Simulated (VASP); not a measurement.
VASP runs on Ag3Pd (space group I4/mmm) share one base input (LDA (Ceperley-Alder, Perdew-Zunger), plane waves, VASP's LDA PAW potentials (set 64)) and change the settings named in each case.

### INCAR
```
# general
SYSTEM  = Ag3Pd
PREC    = Accurate
ENCUT   = 300
LREAL   = .FALSE.
LASPH   = .TRUE.

# electronic loop
EDIFF   = 1E-6
NELM    = 100
ALGO    = Normal
LMAXMIX = 4

# smearing
ISMEAR  = -1
SIGMA   = 0.136

# ions
ISIF    = 2

# output
LWAVE   = .FALSE.
LCHARG  = .FALSE.
```

### KPOINTS
```
Automatic mesh
0
Gamma
9 9 9
0 0 0
```

**POSCAR**
```
Ag3Pd
1.0
 -2.0344250000   2.0344250000   4.0204550000
  2.0344250000  -2.0344250000   4.0204550000
  2.0344250000   2.0344250000  -4.0204550000
Ag Pd
3 1
Cart
  0.0000000000   2.0344250000   2.0102275000
  2.0344250000   0.0000000000   2.0102275000
  0.0000000000   0.0000000000   4.0204550000
  0.0000000000   0.0000000000   0.0000000000
```

POTCAR, in this order: Ag Pd (LDA.64 set). Program: vasp_std.

```tsv
change	E(σ→0) (eV/atom)	pressure (GPa)	−TS (eV)
base run	-4.4849	-9.34	-0.0705
GGA = PS, POTCAR Ag Pd (PBE.64 set)	-4.0208	-4.80	-0.0707
GGA_COMPAT = .FALSE., LNONCOLLINEAR = .TRUE., LSORBIT = .TRUE., MAGMOM = 0.0 0.0 0.0 0.0 0.0 0.0 0.0 0.0 0.0 0.0 0.0 0.0, program vasp_ncl	-4.5161	…	…
KPOINTS 3×3×3 Γ-centred mesh	-4.4974	-9.44	-0.0876
```

Task: Some entries are withheld; supply them.

Result: 
- GGA_COMPAT = .FALSE., LNONCOLLINEAR = .TRUE., LSORBIT = .TRUE., MAGMOM = 0.0 0.0 0.0 0.0 0.0 0.0 0.0 0.0 0.0 0.0 0.0 0.0, program vasp_ncl, pressure (GPa): -9.42
- GGA_COMPAT = .FALSE., LNONCOLLINEAR = .TRUE., LSORBIT = .TRUE., MAGMOM = 0.0 0.0 0.0 0.0 0.0 0.0 0.0 0.0 0.0 0.0 0.0 0.0, program vasp_ncl, −TS (eV): -0.0718

Energies of different potentials or functionals have different zeros.  At 300 eV the pressure can carry a Pulay error.

Left out are runs that ran out of time, are held back, or changed the cell or the kind of run, fixed moments of cells without a moment, rows past the twelfth, gaps on odd meshes, pressures of charged cells and columns that move by less than the noise.

The structure comes from a computed database's Ag3Pd entry; how it stands against other phases isn't given here. The cell was not relaxed at this level.
